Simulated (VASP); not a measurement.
Level of theory: PBEsol GGA, VASP's PBE PAW potentials (set 64) (plane waves; VASP 6.6.1).

Input for VASP

**KPOINTS**
```
Automatic
0
G
10 10 10
0 0 0
```

INCAR:
```
SYSTEM=InSb
PREC=Accurate; ENCUT=480; LREAL=.FALSE.
LASPH=.TRUE.
EDIFF=1E-7; NELM=100; ALGO=Normal
LMAXMIX=4
ISMEAR=1; SIGMA=0.1
GGA=PS
IBRION=2; NSW=40; ISIF=3
EDIFFG=-0.01; PSTRESS=20
LWAVE=.FALSE.; LCHARG=.FALSE.
```

**POSCAR**
```
InSb
1
    0.0000000000     3.2592004851     3.2592004851
    3.2592004851     0.0000000000     3.2592004851
    3.2592004851     3.2592004851     0.0000000000
In Sb
1 1
Direct
  1.0000000000   1.0000000000   1.0000000000
  0.2500000000   0.2500000000   0.2500000000
```

POTCAR, in this order: In_d Sb (PBE.64 set). Program: vasp_std.

What VASP printed:

### OSZICAR
```
       N       E                     dE             d eps       ncg     rms          rms(c)
DAV:   1     0.108234476036E+03    0.10823E+03   -0.76342E+03  1222   0.127E+03
DAV:   2    -0.418804843484E+00   -0.10865E+03   -0.10615E+03  1267   0.300E+02
DAV:   3    -0.764187617111E+01   -0.72231E+01   -0.71729E+01  1632   0.857E+01
DAV:   4    -0.783254497529E+01   -0.19067E+00   -0.19057E+00  1429   0.165E+01
DAV:   5    -0.784092339689E+01   -0.83784E-02   -0.83782E-02  1789   0.277E+00    0.393E+00
DAV:   6    -0.772231647025E+01    0.11861E+00   -0.20522E-01  1680   0.835E+00    0.224E+00
DAV:   7    -0.769998534524E+01    0.22331E-01   -0.74506E-02  1603   0.324E+00    0.618E-01
DAV:   8    -0.769920492021E+01    0.78043E-03   -0.78299E-03  1633   0.122E+00    0.263E-01
DAV:   9    -0.769957299919E+01   -0.36808E-03   -0.71141E-04  1357   0.279E-01    0.701E-02
DAV:  10    -0.769958358882E+01   -0.10590E-04   -0.36314E-05  1656   0.493E-02    0.354E-02
DAV:  11    -0.769960580115E+01   -0.22212E-04   -0.36771E-05  1317   0.543E-02    0.215E-02
DAV:  12    -0.769960626396E+01   -0.46282E-06   -0.10163E-06  1365   0.887E-03    0.575E-03
DAV:  13    -0.769960624934E+01    0.14625E-07   -0.61963E-07  1347   0.765E-03
   1 F= -.68352702E+01 E0= -.68353582E+01  d E =-.683527E+01
       N       E                     dE             d eps       ncg     rms          rms(c)
DAV:   1    -0.831641908674E+01   -0.61681E+00   -0.15347E+01  1537   0.746E+01    0.533E+00
DAV:   2    -0.774387376037E+01    0.57255E+00   -0.14160E+00  1487   0.303E+01    0.170E+00
DAV:   3    -0.766459538380E+01    0.79278E-01   -0.22151E-01  1612   0.964E+00    0.100E+00
DAV:   4    -0.766207228344E+01    0.25231E-02   -0.89437E-03  1260   0.800E-01    0.642E-01
DAV:   5    -0.766096658351E+01    0.11057E-02   -0.17190E-03  1571   0.567E-01    0.249E-01
DAV:   6    -0.766093076744E+01    0.35816E-04   -0.40010E-04  1775   0.210E-01    0.695E-02
DAV:   7    -0.766092555338E+01    0.52141E-05   -0.18959E-05  1347   0.383E-02    0.147E-02
DAV:   8    -0.766092517988E+01    0.37350E-06   -0.17813E-06  1467   0.100E-02    0.386E-03
DAV:   9    -0.766092544116E+01   -0.26128E-06   -0.19742E-07  1391   0.315E-03    0.113E-03
DAV:  10    -0.766092544876E+01   -0.75981E-08   -0.40176E-08   891   0.148E-03
   2 F= -.68484894E+01 E0= -.68485164E+01  d E =-.132192E-01
       N       E                     dE             d eps       ncg     rms          rms(c)
DAV:   1    -0.775126767108E+01   -0.90342E-01   -0.17855E+00  1532   0.282E+01    0.159E+00
DAV:   2    -0.769287154456E+01    0.58396E-01   -0.12589E-01  1477   0.815E+00    0.597E-01
DAV:   3    -0.768282143285E+01    0.10050E-01   -0.31671E-02  1637   0.373E+00    0.283E-01
DAV:   4    -0.768262131527E+01    0.20012E-03   -0.10674E-03  1267   0.346E-01    0.189E-01
DAV:   5    -0.768243679193E+01    0.18452E-03   -0.15442E-04  1529   0.116E-01    0.898E-02
DAV:   6    -0.768241043212E+01    0.26360E-04   -0.43769E-05  1698   0.715E-02    0.133E-02
DAV:   7    -0.768241136704E+01   -0.93492E-06   -0.31158E-06  1570   0.343E-02    0.508E-03
DAV:   8    -0.768241173009E+01   -0.36305E-06   -0.88928E-07  1462   0.185E-02    0.578E-04
DAV:   9    -0.768241172678E+01    0.33115E-08   -0.35176E-08   691   0.174E-03
   3 F= -.68531155E+01 E0= -.68531998E+01  d E =-.178453E-01
```

**OUTCAR**
```
------------------------ aborting loop because EDIFF is reached ----------------------------------------
  FORCE on cell =-STRESS in cart. coord.  units (eV):
  Direction    XX          YY          ZZ          XY          YZ          ZX
  --------------------------------------------------------------------------------------
  Total        0.8300164      0.8300164      0.8300164      0.0000000     -0.0000000      0.0000000
  in kB       20.0173685     20.0173685     20.0173685      0.0000000     -0.0000000      0.0000000
  external PRESSURE =       0.0173685 kB  Pullay stress =      20.0000000 kB
  volume of cell :       66.43
      direct lattice vectors                 reciprocal lattice vectors
     0.000000000  3.214549353  3.214549353    -0.155542798  0.155542798  0.155542798
     3.214549353  0.000000000  3.214549353     0.155542798 -0.155542798  0.155542798
     3.214549353  3.214549353  0.000000000     0.155542798  0.155542798 -0.155542798
  FREE ENERGIE OF THE ION-ELECTRON SYSTEM (eV)
  ---------------------------------------------------
  free  energy   TOTEN  =        -7.6824117268 eV

  energy  without entropy=       -7.6826647925  energy(sigma->0) =       -7.68249608
  enthalpy is  TOTEN    =        -6.8531154745 eV   P V=        0.8292962523

 reached required accuracy - stopping structural energy minimisation
```
(Selected blocks of OUTCAR.)

**CONTCAR**
```
InSb
   1.00000000000000
     0.0000000000000000    3.2145493534921705    3.2145493534921705
     3.2145493534921705    0.0000000000000000    3.2145493534921705
     3.2145493534921705    3.2145493534921705    0.0000000000000000
  In              Sb
     1     1
Direct
     0.0000000000000000    0.0000000000000000    0.0000000000000000
     0.2500000000000000    0.2500000000000000    0.2500000000000000
```

OUTCAR:
```
 val. band max:        5.0835758994   @ k =   0.0000   0.0000   0.0000

 cond. band min:       5.2111102800   @ k =   0.0000   0.0000   0.0000


 Fermi energy:         5.1948994547

 k-point     1 :       0.0000    0.0000    0.0000
  band No.  band energies     occupation
      1      -9.3831      2.00000
      2      -9.3831      2.00000
      3      -9.3831      2.00000
      4      -9.2897      2.00000
      5      -9.2897      2.00000
      6      -5.6896      2.00000
      7       5.0836      2.06648
      8       5.2111      0.72958
      9       5.2111      0.72958
     10       5.2111      0.72958
     11       8.1376      0.00000
     12       8.1376      0.00000
     13       8.1376      0.00000

 k-point     2 :       0.1000    0.0000    0.0000
  band No.  band energies     occupation
      1      -9.3885      2.00000
      2      -9.3808      2.00000
      3      -9.3808      2.00000
      4      -9.2899      2.00000
      5      -9.2899      2.00000
      6      -5.5948      2.00000
      7       3.7157      2.00000
      8       5.0630      2.06849
      9       5.0630      2.06849
     10       6.0847     -0.00000
     11       8.3404      0.00000
     12       8.3404      0.00000
     13       8.3558      0.00000

 k-point     3 :       0.2000    0.0000    0.0000
  band No.  band energies     occupation
      1      -9.4023      2.00000
      2      -9.3750      2.00000
      3      -9.3750      2.00000
      4      -9.2901      2.00000
      5      -9.2901      2.00000
      6      -5.3210      2.00000
      7       2.2243      2.00000
      8       4.7472      2.00000
      9       4.7472      2.00000
     10       6.1689     -0.00000
     11       8.7382      0.00000
     12       8.7382      0.00000
     13       9.3080      0.00000

 k-point     4 :       0.3000    0.0000    0.0000
  band No.  band energies     occupation
      1      -9.4191      2.00000
      2      -9.3684      2.00000
      3      -9.3684      2.00000
...
```

Energy and stress use the plane-wave basis of the starting cell. Unless said otherwise, spin-orbit coupling is left out, though it shifts the bands of the heavy elements here.

The compound is InSb in the zinc blende structure. This run relaxes it under an external pressure of 2 GPa. Symmetry was kept, so distortions that lower it aren't found. The band edges that VASP prints don't enclose a gap: at Γ, PBEsol puts the single s-like level below the threefold p-like one, which is only partly filled. The bands are thus inverted and the run gives no gap, whereas real zinc blende InSb is a semiconductor with a narrow gap.
